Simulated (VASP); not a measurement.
Method: PBEsol GGA, VASP's PBE PAW potentials (set 64) (plane waves; VASP).

VASP ran on this input.

File KPOINTS:
```
K-points
0
gamma
  5 5 5
```

**INCAR**
```
# general
SYSTEM  = ErLuO3
PREC    = Accurate
ENCUT   = 400
LREAL   = .FALSE.   # projection in real space or not
LASPH   = .TRUE.   # aspherical one-centre terms

# electronic loop
EDIFF   = 1E-6   # SCF stop (eV)
NELM    = 100   # most electronic steps
ALGO    = Normal   # blocked Davidson
LMAXMIX = 6   # l cut-off of mixed one-centre charges

# smearing
ISMEAR  = -1   # Fermi-Dirac
SIGMA   = 0.1   # width (eV)

# functional
GGA     = PS

# spin
ISPIN   = 2   # spin-polarised
MAGMOM  = 3.0 0.0 0.0 0.0 0.0

# ions
ISIF    = 2

# output
LWAVE   = .FALSE.
LCHARG  = .FALSE.
LORBIT  = 11   # lm-projected
```

### POSCAR
```
ErLuO3
4.0276220
  1.0000000000   0.0000000000   0.0000000000
  0.0000000000   1.0000000000   0.0000000000
  0.0000000000   0.0000000000   1.0000000000
Er Lu O
1 1 3
Cartesian
  0.0000000000   0.0000000000   0.0000000000
  0.5000000000   0.5000000000   0.5000000000
  0.0000000000   0.5000000000   0.5000000000
  0.5000000000   0.5000000000   0.0000000000
  0.5000000000   0.0000000000   0.5000000000
```

POTCAR, in this order: Er Lu O (PBE.64 set). Program: vasp_std.

The resulting files:

File OUTCAR:
```
 ion  position               nearest neighbor table
   1  0.000  0.000  0.000-   3 2.85   4 2.85   5 2.85   3 2.85   5 2.85   3 2.85   4 2.85   3 2.85
                             4 2.85   5 2.85   5 2.85   4 2.85   2 3.49   2 3.49   2 3.49   2 3.49
   2  0.500  0.500  0.500-   3 2.01   4 2.01   5 2.01   4 2.01   5 2.01   3 2.01   1 3.49   1 3.49
                             1 3.49   1 3.49   1 3.49   1 3.49   1 3.49   1 3.49
   3  0.000  0.500  0.500-   2 2.01   2 2.01   1 2.85   1 2.85   1 2.85   1 2.85
   4  0.500  0.500  0.000-   2 2.01   2 2.01   1 2.85   1 2.85   1 2.85   1 2.85
   5  0.500  0.000  0.500-   2 2.01   2 2.01   1 2.85   1 2.85   1 2.85   1 2.85
  LATTYP: Found a simple cubic cell.
 ALAT       =     4.0276220000
 Subroutine PRICEL returns:
 Original cell was already a primitive cell.
 Subroutine GETGRP returns: Found 48 space group operations
The static configuration has the point symmetry O_h .
The dynamic configuration has the point symmetry O_h .
The overall configuration has the point symmetry O_h .
 Subroutine INISYM returns: Found 48 space group operations
 Subroutine IBZKPT returns following result:
 Found     10 irreducible k-points:

 Following reciprocal coordinates:
            Coordinates               Weight
  0.000000  0.000000  0.000000      1.000000
  0.200000  0.000000  0.000000      6.000000
  0.400000  0.000000  0.000000      6.000000
  0.200000  0.200000  0.000000     12.000000
  0.400000  0.200000  0.000000     24.000000
  0.400000  0.400000  0.000000     12.000000
  0.200000  0.200000  0.200000      8.000000
  0.400000  0.200000  0.200000     24.000000
  0.400000  0.400000  0.200000     24.000000
  0.400000  0.400000  0.400000      8.000000
   k-points           NKPTS =     10   k-points in BZ     NKDIM =     10   number of bands    NBANDS=     41
   number of dos      NEDOS =    301   number of ions     NIONS =      5
   total plane-waves  NPLWV =  21952
   dimension x,y,z NGX =    28 NGY =   28 NGZ =   28
   dimension x,y,z NGXF=    56 NGYF=   56 NGZF=   56
   ions per type =               1   1   3
   PREC   = accura    normal or accurate (medium, high low for compatibility)
   ISTART =      0    job   : 0-new  1-cont  2-samecut
   ICHARG =      2    charge: 1-file 2-atom 10-const
   ISPIN  =      2    spin polarized calculation?
   LNONCOLLINEAR =      F non collinear calculations
   LSORBIT =      F    spin-orbit coupling
   INIWAV =      1    electr: 0-lowe 1-rand  2-diag
   ENCUT  =  400.0 eV  29.40 Ry    5.42 a.u.   6.57  6.57  6.57*2*pi/ulx,y,z
   NELM   =    100;   NELMIN=  2; NELMDL= -5     # of ELM steps
   EDIFF  = 0.1E-05   stopping-criterion for ELM
   LREAL  =      F    real-space projection
   NLSPLINE    = F    spline interpolate recip. space projectors
   LMAXMIX     =    6 max onsite mixed and CHGCAR
   VOSKOWN=      0    Vosko Wilk Nusair interpolation
   EDIFFG = 0.1E-04   stopping-criterion for IOM
   NSW    =      0    number of steps for IOM
   NBLOCK =      1;   KBLOCK =      1    inner block; outer block
   IBRION =     -1    ionic relax: 0-MD 1-quasi-New 2-CG
   NFREE  =      0    steps in history (QN), initial steepest desc. (CG)
   ISIF   =      2    stress and relaxation
   ISYM   =      2    0-nonsym 1-usesym 2-fastsym
   TEIN   =    0.0    initial temperature
   TEBEG  =    0.0;   TEEND  =   0.0 temperature during run
   SMASS  =  -3.00    Nose mass-parameter (am)
   PSTRESS=    0.0 pullay stress
   NELECT =      65.0000    total number of electrons
   EFERMI =   0.00;   METHOD = LEGACY
   ISMEAR =    -1;   SIGMA  =   0.10  broadening in eV -4-tet -1-fermi 0-gaus
   IALGO  =     38    algorithm
   LDIAG  =      T    sub-space diagonalisation (order eigenvalues)
   IMIX   =      4    mixing-type and parameters
     AMIX     =   0.40;   BMIX     =  1.00
     AMIX_MAG =   1.60;   BMIX_MAG =  1.00
     AMIN     =   0.10
   GGA     = PS    functional components
   VOSKOWN =     0    Vosko Wilk Nusair interpolation
   LHFCALC =     F    Hartree Fock is set to
...
```

**OSZICAR**
```
       N       E                     dE             d eps       ncg     rms          rms(c)
DAV:   1     0.575079266680E+03    0.57508E+03   -0.20770E+04  2681   0.594E+03
DAV:   2     0.765439069629E+02   -0.49854E+03   -0.45519E+03  2611   0.984E+02
DAV:   3    -0.295992142763E+02   -0.10614E+03   -0.10108E+03  2042   0.244E+02
DAV:   4    -0.448433006506E+02   -0.15244E+02   -0.15019E+02  2814   0.976E+01
DAV:   5    -0.470423702040E+02   -0.21991E+01   -0.21683E+01  3036   0.276E+01    0.447E+01
DAV:   6    -0.487161581827E+02   -0.16738E+01   -0.76120E+01  2686   0.969E+01    0.139E+02
DAV:   7    -0.440764014452E+02    0.46398E+01   -0.82769E+00  2944   0.585E+01    0.924E+01
DAV:   8    -0.408664956001E+02    0.32099E+01   -0.17254E+01  2366   0.214E+02    0.428E+01
DAV:   9    -0.409543105677E+02   -0.87815E-01   -0.49335E+00  3200   0.319E+01    0.369E+01
DAV:  10    -0.416463179376E+02   -0.69201E+00   -0.22802E+00  2672   0.921E+01    0.247E+01
DAV:  11    -0.409870919892E+02    0.65923E+00   -0.57622E-01  2944   0.204E+01    0.181E+01
DAV:  12    -0.401208789568E+02    0.86621E+00   -0.75910E-01  2638   0.319E+01    0.172E+01
DAV:  13    -0.397130718893E+02    0.40781E+00   -0.88573E-01  3072   0.324E+01    0.182E+01
DAV:  14    -0.397501350374E+02   -0.37063E-01   -0.33060E-01  2896   0.590E+00    0.201E+01
DAV:  15    -0.397513663678E+02   -0.12313E-02   -0.41949E-02  3095   0.146E+00    0.207E+01
DAV:  16    -0.397458091386E+02    0.55572E-02   -0.27034E-02  2560   0.103E+01    0.204E+01
DAV:  17    -0.397123561558E+02    0.33453E-01   -0.18918E-02  2640   0.111E+01    0.201E+01
DAV:  18    -0.397133454508E+02   -0.98929E-03   -0.59898E-03  2974   0.497E+00    0.201E+01
DAV:  19    -0.397490498410E+02   -0.35704E-01   -0.20465E-02  2399   0.530E+00    0.197E+01
DAV:  20    -0.398266811172E+02   -0.77631E-01   -0.40850E-02  2372   0.145E+01    0.208E+01
DAV:  21    -0.397560707348E+02    0.70610E-01   -0.35358E-02  2637   0.130E+01    0.171E+01
DAV:  22    -0.397040337973E+02    0.52037E-01   -0.29167E-02  2586   0.953E+00    0.127E+01
DAV:  23    -0.397037832188E+02    0.25058E-03   -0.17536E-02  2565   0.932E-01    0.114E+01
DAV:  24    -0.396937249829E+02    0.10058E-01   -0.27484E-03  2380   0.200E+00    0.103E+01
DAV:  25    -0.396769536128E+02    0.16771E-01   -0.64531E-03  2196   0.506E+00    0.796E+00
DAV:  26    -0.396694968641E+02    0.74567E-02   -0.56611E-03  2990   0.361E+00    0.609E+00
DAV:  27    -0.396675270727E+02    0.19698E-02   -0.37342E-03  2992   0.273E+00    0.537E+00
DAV:  28    -0.396664829262E+02    0.10441E-02   -0.24390E-03  3198   0.646E-01    0.468E+00
DAV:  29    -0.396652002885E+02    0.12826E-02   -0.71839E-04  2600   0.231E+00    0.386E+00
DAV:  30    -0.396623594023E+02    0.28409E-02   -0.19346E-03  2573   0.229E+00    0.240E+00
DAV:  31    -0.396614159671E+02    0.94344E-03   -0.18905E-03  3062   0.242E+00    0.137E+00
DAV:  32    -0.396612939502E+02    0.12202E-03   -0.17880E-03  3126   0.103E+00    0.704E-01
DAV:  33    -0.396612641903E+02    0.29760E-04   -0.41620E-04  3177   0.768E-01    0.272E-01
DAV:  34    -0.396613086771E+02   -0.44487E-04   -0.38196E-04  2095   0.101E-01    0.135E-01
DAV:  35    -0.396612974964E+02    0.11181E-04   -0.32813E-05  2671   0.219E-01    0.641E-02
DAV:  36    -0.396613010081E+02   -0.35117E-05   -0.28454E-05  2353   0.254E-02    0.535E-02
DAV:  37    -0.396612982010E+02    0.28071E-05   -0.57112E-07  1069   0.570E-02    0.454E-02
DAV:  38    -0.396612972649E+02    0.93605E-06   -0.16696E-06  1233   0.686E-02
   1 F= -.39661297E+02 E0= -.39559658E+02  d E =-.203278E+00  mag=     2.6483
```

**OUTCAR**
```
------------------------ aborting loop because EDIFF is reached ----------------------------------------
  FORCE on cell =-STRESS in cart. coord.  units (eV):
  Direction    XX          YY          ZZ          XY          YZ          ZX
  --------------------------------------------------------------------------------------
  Total        4.3533941      4.3533941      4.3533941      0.0000000     -0.0000000      0.0000000
  in kB      106.7560385    106.7560385    106.7560385      0.0000000     -0.0000000      0.0000000
  external PRESSURE =     106.7560385 kB  Pullay stress =       0.0000000 kB
  volume of cell :       65.34
      direct lattice vectors                 reciprocal lattice vectors
     4.027622000  0.000000000  0.000000000     0.248285465  0.000000000  0.000000000
     0.000000000  4.027622000  0.000000000     0.000000000  0.248285465  0.000000000
     0.000000000  0.000000000  4.027622000     0.000000000  0.000000000  0.248285465
 POSITION                                       TOTAL-FORCE (eV/Angst)
 -----------------------------------------------------------------------------------
      0.00000      0.00000      0.00000         0.000000      0.000000      0.000000
      2.01381      2.01381      2.01381         0.000000      0.000000      0.000000
      0.00000      2.01381      2.01381         0.000000      0.000000      0.000000
      2.01381      2.01381      0.00000         0.000000      0.000000      0.000000
      2.01381      0.00000      2.01381         0.000000      0.000000      0.000000
 -----------------------------------------------------------------------------------
    total drift:                                0.000000      0.000000      0.000000
  FREE ENERGIE OF THE ION-ELECTRON SYSTEM (eV)
  ---------------------------------------------------
  free  energy   TOTEN  =       -39.6612972649 eV

  energy  without entropy=      -39.4580194705  energy(sigma->0) =      -39.55965837

 total charge

# of ion       s       p       d       f       tot
--------------------------------------------------
    1        2.030   5.750   0.238  11.361  19.379
    2        2.335   6.330   1.521  14.379  24.565
    3        1.593   3.486   0.000   0.000   5.078
    4        1.593   3.486   0.000   0.000   5.078
    5        1.593   3.486   0.000   0.000   5.078
--------------------------------------------------
tot          9.144  22.536   1.759  25.739  59.179

 magnetization (x)

# of ion       s       p       d       f       tot
--------------------------------------------------
    1       -0.001  -0.022   0.011   2.522   2.510
    2       -0.001   0.004  -0.003   0.024   0.024
    3        0.001   0.025   0.000   0.000   0.026
    4        0.001   0.025   0.000   0.000   0.026
    5        0.001   0.025   0.000   0.000   0.026
--------------------------------------------------
tot          0.000   0.057   0.008   2.546   2.611
```
(Selected blocks of OUTCAR.)

At this cut-off the stress carries a Pulay error, which pulls relaxed volumes low. Only Er was given a starting moment, and with one Er per cell the order is ferromagnetic; other spin orders were not tried. No Hubbard U was set, and the run ends as a metal with partly filled levels at the Fermi energy, smeared by 0.1 eV. The total moment of 2.65 μB belongs to that state, not to a localised Er³⁺ 4f shell, which would give 3 μB of spin.

The structure was generated: ErLuO3 was put into an ordered model structure, which need not be its known phase. The cell was not relaxed at this level. The k-mesh is coarse (spacing up to 0.31 per Å, 2π included), so the numbers may not be converged in it.
